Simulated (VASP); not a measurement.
Method: optB88-vdW, VASP's PBE PAW potentials (set 64) (plane waves; VASP 6.6.1).

A VASP calculation is set up with these files.

**INCAR**
```
ISIF = 2   # forces and stress, cell fixed
LUSE_VDW = T
PARAM2 = 0.22
AGGAC = 0.0
ALGO = Normal
LASPH = T   # aspherical one-centre terms
GGA = BO
SIGMA = 0.1   # width (eV)
LREAL = F   # projection in real space or not
LWAVE = F
LCHARG = F
ISMEAR = 1   # Methfessel-Paxton
PREC = Accurate
EDIFF = 1E-7   # SCF stop (eV)
NELM = 100   # most electronic steps
PARAM1 = 0.1833333333
LMAXMIX = 6   # l cut-off of mixed one-centre charges
ENCUT = 520
SYSTEM = Cu3Au
```

POSCAR:
```
Cu3Au
1.0
  3.8187060274   0.0000000000   0.0000000000
  0.0000000000   3.8187060274   0.0000000000
  0.0000000000   0.0000000000   3.8187060274
Cu Au
3 1
Cart
  0.0000000000   1.9093530137   1.9093530137
  1.9093530137   0.0000000000   1.9093530137
  1.9093530137   1.9093530137   0.0000000000
  0.0000000000   0.0000000000   0.0000000000
```

**KPOINTS**
```
K-points
0
gamma
  8 8 8
0 0 0
```

POTCAR, in this order: Cu Au (PBE.64 set). Program: vasp_std.

Question: What will the output report for the number of irreducible k-points (NKPTS), largest plane-wave count, number of space-group operations, FFT grid (NGX, NGY, NGZ)?

Answer: 
```yaml
number of irreducible k-points (NKPTS): 35
largest_plane_wave_count: 1516
number_of_space_group_operations: 48
FFT grid (NGX, NGY, NGZ): 28 × 28 × 28
```

The compound is Cu3Au in the L1_2 structure. This cell is one point of a volume scan, at 1.03 of the reference volume.
